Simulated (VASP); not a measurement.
Consider the following.

```
CELL_PARAMETERS angstrom
      5.01260     0.00000     0.00000
      0.00000     7.08889     0.00000
      0.00000     0.00000    30.22827
ATOMIC_POSITIONS crystal
  Ba 0.00000 0.00000 0.29272
  Ba 0.50000 0.50000 0.37563
  Ba 0.00000 0.00000 0.45854
  Ba 0.50000 0.50000 0.54146
  Ba 0.00000 0.00000 0.62437
  Ba 0.50000 0.50000 0.70728
  Te 0.50000 0.00000 0.37563
  Te 0.00000 0.50000 0.29272
  Te 0.50000 0.00000 0.54146
  Te 0.00000 0.50000 0.45854
  Te 0.50000 0.00000 0.70728
  Te 0.00000 0.50000 0.62437
```

Level of theory: PBE GGA, VASP's PBE PAW potentials (set 64) (plane waves; VASP). Run with PREC = Normal, EDIFF = 1E-5, 400 eV cut-off, 4×3×1 Γ-centred mesh, Gaussian smearing of 0.050 eV, potentials Ba_sv Te.

Question: The ions are relaxed. Predict the relaxed structure.

Answer: 
```
CELL_PARAMETERS angstrom
      5.01260     0.00000     0.00000
      0.00000     7.08889     0.00000
      0.00000     0.00000    30.22827
ATOMIC_POSITIONS crystal
  Ba 0.00000 0.00000 0.29851
  Ba 0.50000 0.50000 0.37150
  Ba 0.00000 0.00000 0.46012
  Ba 0.50000 0.50000 0.53988
  Ba 0.00000 0.00000 0.62850
  Ba 0.50000 0.50000 0.70149
  Te 0.50000 0.00000 0.37404
  Te 0.00000 0.50000 0.29305
  Te 0.50000 0.00000 0.54096
  Te 0.00000 0.50000 0.45904
  Te 0.50000 0.00000 0.70695
  Te 0.00000 0.50000 0.62596
```

Question: How much energy does the relaxation gain?

Answer: The energy (σ→0) changes by -15.3 meV/atom, in 9 ionic steps.

```
step  E(σ→0) (eV)  max force (eV/Å)  pressure (GPa)  volume (Å³)
----  -----------  ----------------  --------------  -----------
1        -49.3838             0.580           -0.43      1074.12
2        -49.4439             0.481           -0.40      1074.12
3        -49.5476             0.168           -0.26      1074.12
4        -49.5543             0.138           -0.20      1074.12
5        -49.5544             0.125           -0.21      1074.12
6        -49.5589             0.084           -0.20      1074.12
7        -49.5612             0.051           -0.19      1074.12
8        -49.5633             0.043           -0.18      1074.12
9        -49.5677             0.030           -0.17      1074.12
```

The cell is a thin slab with vacuum, built from BaTe (rock salt): (110) face.
